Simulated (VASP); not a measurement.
VASP runs on RuAu$_{2}$ (space group Fd-3m) share one base input (PBE GGA, plane waves, VASP's PBE PAW potentials (set 64)) and change the settings named in each case.

File KPOINTS:
```
K-points
0
G
 4 4 4
0 0 0
```

**POSCAR**
```
RuAu2
1
    0.0000000000     3.9687420000     3.9687420000
    3.9687420000     0.0000000000     3.9687420000
    3.9687420000     3.9687420000     0.0000000000
Au Ru
4 2
Direct
  0.1250000000   0.1250000000   0.1250000000
  0.6250000000   0.1250000000   0.1250000000
  0.1250000000   0.6250000000   0.1250000000
  0.1250000000   0.1250000000   0.6250000000
  0.7500000000   0.7500000000   0.7500000000
  0.5000000000   0.5000000000   0.5000000000
```

**INCAR**
```
! general
SYSTEM =RuAu2
PREC   =Accurate
ENCUT  =300
LREAL  =F
LASPH  =T   ! aspherical one-centre terms

! electronic loop
EDIFF  =1E-6
NELM   =100   ! most electronic steps
ALGO   =Normal   ! blocked Davidson
LMAXMIX=6

! smearing
ISMEAR =-1   ! Fermi-Dirac
SIGMA  =0.1

! functional
GGA    =PE   ! PBE

! ions
ISIF   =2

! output
LWAVE  =F
LCHARG =F
```

POTCAR, in this order: Au Ru_pv (PBE.64 set). Program: vasp_std.

| change | E(σ→0) (eV/atom) | pressure (GPa) | −TS (eV) |
|---|---|---|---|
| base run | -4.2012 | -16.36 | -0.4033 |
| GGA = PS | -4.7878 | -22.32 | -0.4039 |
| GGA_COMPAT = .FALSE., LNONCOLLINEAR = .TRUE., LSORBIT = .TRUE., MAGMOM = 0.0 0.0 0.0 0.0 0.0 0.0 0.0 0.0 0.0 0.0 0.0 0.0 0.0 0.0 0.0 0.0 0.0 0.0, program vasp_ncl | -4.4540 | -16.87 | -0.3906 |
| KPOINTS 5×5×5 Γ-centred mesh | -4.1962 | … | … |

Question: What belongs in the gaps?

Answer: 
- KPOINTS 5×5×5 Γ-centred mesh, pressure (GPa): -16.31
- KPOINTS 5×5×5 Γ-centred mesh, −TS (eV): -0.3993

Energies of different potentials or functionals have different zeros.  Unless said otherwise, spin-orbit coupling is left out, though it shifts the bands of the heavy elements here. At 300 eV the pressure can carry a Pulay error.

Left out are runs that ran out of time, are held back, or changed the cell or the kind of run, fixed moments of cells without a moment, rows past the twelfth, gaps on odd meshes, pressures of charged cells and columns that move by less than the noise.

The structure was generated: RuAu2 was put into an ordered model structure, which need not be its known phase. The cell was not relaxed at this level. All runs are non-magnetic: no starting moments were tried, though Ru could carry a moment in so stretched a cell.
